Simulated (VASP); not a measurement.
Input:

```yaml
crystal:
  lattice:
    - [0.00000, 2.96052, 2.96052]
    - [2.96052, 0.00000, 2.96052]
    - [2.96052, 2.96052, 0.00000]
  atoms:
    - { symbol: Cd, position: [0.00000, 0.00000, 0.00000] }
    - { symbol: S, position: [0.23311, 0.23311, 0.26689] }
```

Method: PBE GGA, VASP's PBE PAW potentials (set 64) (plane waves; VASP). Run with 480 eV cut-off, 8×8×8 Γ-centred mesh, Gaussian smearing of 0.050 eV, potentials Cd S.

**Question.** Give the force on each atom (eV/Å).

**Answer.** 
| atom | Fx | Fy | Fz |
|---|---|---|---|
| Cd1 | 0.000 | 0.000 | -0.442 |
| S2 | 0.000 | 0.000 | 0.442 |

**Question.** Give the stress tensor in GPa (positive for a compressed cell).

**Answer.** 
```
0.71  1.73  0.00
1.73  0.71  0.00
0.00  0.00  0.46
```
The pressure is its mean diagonal, 0.63 GPa.

The compound is CdS in the zinc blende structure, a metastable form; wurtzite is the usual one. This cell was strained or had an atom moved on purpose.
